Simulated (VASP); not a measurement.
Results of a VASP single-point calculation on CaI₂ (1T (CdI2) bulk)

POSCAR

```
Ca I
 1.0000000000000000
     4.4679959928146991    0.0000000000000000    0.0000000000000000
    -2.2339979964073495    3.8693980337846043   -0.0000000000000000
     0.0000000000000000   -0.0000000000000000    6.9731823903590682
 Ca  I
   1   2
Cartesian
 -0.0000000000000000 -0.0000000000000000 -0.0000000000000000
 -0.0000000000000001  2.5795986891897362  1.7718475793023558
  2.2339979964073491  1.2897993445948681  5.2013348110567117
```

The gap between bands v and c is 3.28 eV and the least direct gap is 3.89 eV. The largest force is 0.20 eV/Å.

Band v is the last that the valence electrons fill when counted band by band, and c is the next. Levels in eV from the top of v:

| point | v−1 | v | c | c+1 |
| --- | --- | --- | --- | --- |
| Γ | -0.23 | 0.00 | 3.89 | 4.23 |
| M | -1.10 | -0.88 | 3.28 | 5.05 |
| K | -1.26 | -1.21 | 4.33 | 4.74 |
| A | -0.37 | -0.37 | 4.06 | 4.18 |
| L | -0.85 | -0.72 | 3.44 | 5.02 |
| H | -0.77 | -0.77 | 4.58 | 4.58 |

Which of these levels of theory gave these results?
A. r²SCAN
B. PBEsol
C. PBE0
D. PBE with spin–orbit coupling
E. LDA
F. PBE
G. HSE06

E.

The INCAR was:

```
ISMEAR = 0
LREAL = .FALSE.
ENCUT = 520
GGA = CA
LCHARG = .FALSE.
LWAVE = .FALSE.
PREC = Accurate
ISIF = 2
NELM = 120
NSW = 0
SIGMA = 0.01
LASPH = .TRUE.
EDIFF = 1E-7
IBRION = -1
NBANDS = 19
```

Timing: the LDA single point behind this (3 atoms in its input) took 48 s on one MPI rank of Intel Xeon Platinum 8488C. The command was `mpirun -np 1 vasp_std`. The host was shared with other jobs, which can slow a run.
